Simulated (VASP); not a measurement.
Method: PBE GGA with D3 dispersion (Becke-Johnson damping), VASP's PBE PAW potentials (set 64) (plane waves; VASP 6.6.1).

VASP input:

**KPOINTS**
```
Automatic mesh
0
Gamma
11 11 7
0 0 0
```

**POSCAR**
```
MnAs
1
    1.8003547523    -3.1183054490     0.0000000000
    1.8003547523     3.1183054490    -0.0000000000
    0.0000000000     0.0000000000     5.4310245145
Mn As
2 2
Direct
  1.0000000000   0.0000000000   0.5000000000
  1.0000000000   0.0000000000   0.0000000000
  0.3333330000   0.6666670000   0.2500000000
  0.6666670000   0.3333330000   0.7500000000
```

### INCAR
```
# general
SYSTEM  = MnAs
PREC    = Accurate
ENCUT   = 520
LREAL   = .FALSE.
LASPH   = .TRUE.

# electronic loop
EDIFF   = 1E-7
NELM    = 100
ALGO    = Normal
LMAXMIX = 4

# smearing
ISMEAR  = -5

# functional
GGA     = PE
IVDW    = 12

# spin
ISPIN   = 2
MAGMOM  = 2.8 2.8 -0.1 -0.1

# ions
ISIF    = 2

# output
LWAVE   = .FALSE.
LCHARG  = .TRUE.
LORBIT  = 11
NEDOS   = 601

# other
LEFG    = .TRUE.
```

POTCAR, in this order: Mn_pv As (PBE.64 set). Program: vasp_std.

Output of the run:

### OSZICAR
```
       N       E                     dE             d eps       ncg     rms          rms(c)
DAV:   1     0.348744037982E+03    0.34874E+03   -0.19822E+04  6672   0.158E+03
DAV:   2    -0.972428300073E+01   -0.35847E+03   -0.34638E+03  6447   0.439E+02
DAV:   3    -0.304157922650E+02   -0.20692E+02   -0.20051E+02  7646   0.111E+02
DAV:   4    -0.308756558742E+02   -0.45986E+00   -0.45802E+00  6949   0.157E+01
DAV:   5    -0.308815319152E+02   -0.58760E-02   -0.58626E-02  7438   0.208E+00    0.184E+01
DAV:   6    -0.317932313969E+02   -0.91170E+00   -0.40218E+01  6745   0.656E+01    0.202E+01
DAV:   7    -0.281894819379E+02    0.36037E+01   -0.16041E+01  6557   0.451E+01    0.527E+00
DAV:   8    -0.282551604733E+02   -0.65679E-01   -0.99634E-01  6629   0.536E+00    0.285E+00
DAV:   9    -0.282398869267E+02    0.15274E-01   -0.14195E-01  6774   0.343E+00    0.939E-01
DAV:  10    -0.282410178223E+02   -0.11309E-02   -0.14943E-02  6805   0.912E-01    0.493E-01
DAV:  11    -0.282409803728E+02    0.37450E-04   -0.30887E-03  7020   0.492E-01    0.157E-01
DAV:  12    -0.282409780845E+02    0.22883E-05   -0.38207E-04  7510   0.179E-01    0.492E-02
DAV:  13    -0.282409613469E+02    0.16738E-04   -0.52448E-05  6840   0.437E-02    0.168E-02
DAV:  14    -0.282409561887E+02    0.51582E-05   -0.95049E-06  6781   0.198E-02    0.931E-03
DAV:  15    -0.282409573950E+02   -0.12063E-05   -0.68512E-07  6752   0.699E-03    0.283E-03
DAV:  16    -0.282409579238E+02   -0.52878E-06   -0.23174E-07  5128   0.323E-03    0.130E-03
DAV:  17    -0.282409579599E+02   -0.36161E-07   -0.27705E-08  3339   0.129E-03
   1 F= -.29895715E+02 E0= -.29895715E+02  d E =0.000000E+00  mag=     5.2422
```

### OUTCAR
```
------------------------ aborting loop because EDIFF is reached ----------------------------------------
 Edisp (eV)   -1.65476
  FORCE on cell =-STRESS in cart. coord.  units (eV):
  Direction    XX          YY          ZZ          XY          YZ          ZX
  --------------------------------------------------------------------------------------
  Total      -0.40130    -0.40130    -0.40052     0.00000     0.00000     0.00000
  in kB     -10.54353   -10.54353   -10.52322     0.00000     0.00000     0.00000
  external pressure =      -10.54 kB  Pullay stress =        0.00 kB
  volume of cell :       60.98
      direct lattice vectors                 reciprocal lattice vectors
     1.800354752 -3.118305449  0.000000000     0.277723043 -0.160343497  0.000000000
     1.800354752  3.118305449  0.000000000     0.277723043  0.160343497  0.000000000
     0.000000000  0.000000000  5.431024514     0.000000000  0.000000000  0.184127322
 POSITION                                       TOTAL-FORCE (eV/Angst)
 -----------------------------------------------------------------------------------
      0.00000      0.00000      2.71551        -0.000000      0.000000      0.000000
      0.00000      0.00000      0.00000        -0.000000      0.000000      0.000000
      1.80035      1.03944      1.35776         0.000000      0.000000      0.000000
      1.80035     -1.03944      4.07327         0.000000     -0.000000      0.000000
 -----------------------------------------------------------------------------------
    total drift:                                0.000000      0.000000      0.000000
  FREE ENERGIE OF THE ION-ELECTRON SYSTEM (eV)
  ---------------------------------------------------
  free  energy   TOTEN  =       -29.8957149246 eV

  energy  without entropy=      -29.8957149246  energy(sigma->0) =      -29.89571492

 total charge

# of ion       s       p       d       tot
------------------------------------------
    1        0.301   6.287   5.159  11.747
    2        0.301   6.287   5.159  11.747
    3        1.211   1.556   0.071   2.838
    4        1.211   1.556   0.071   2.838
--------------------------------------------------
tot          3.025  15.686  10.460  29.171

 magnetization (x)

# of ion       s       p       d       tot
------------------------------------------
    1        0.029   0.024   2.636   2.689
    2        0.029   0.024   2.636   2.689
    3       -0.003  -0.111   0.006  -0.108
    4       -0.003  -0.111   0.006  -0.108
--------------------------------------------------
tot          0.053  -0.175   5.284   5.162

 Electric field gradients after diagonalization (V/A^2)
 (convention: |V_zz| > |V_xx| > |V_yy|)
----------------------------------------------------------------------
 ion       V_xx      V_yy      V_zz     asymmetry (V_yy - V_xx)/ V_zz
----------------------------------------------------------------------
   1      23.120    23.112   -46.232       0.000
   2      23.120    23.112   -46.232       0.000
   3     -10.434   -10.434    20.868       0.000
   4     -10.434   -10.434    20.868       0.000
```
(Selected blocks of OUTCAR.)

For a metal the tetrahedron method with Blöchl corrections gives inexact stress and forces.

The compound is MnAs in the NiAs type structure. It was relaxed first, which changed the volume by -11 %.
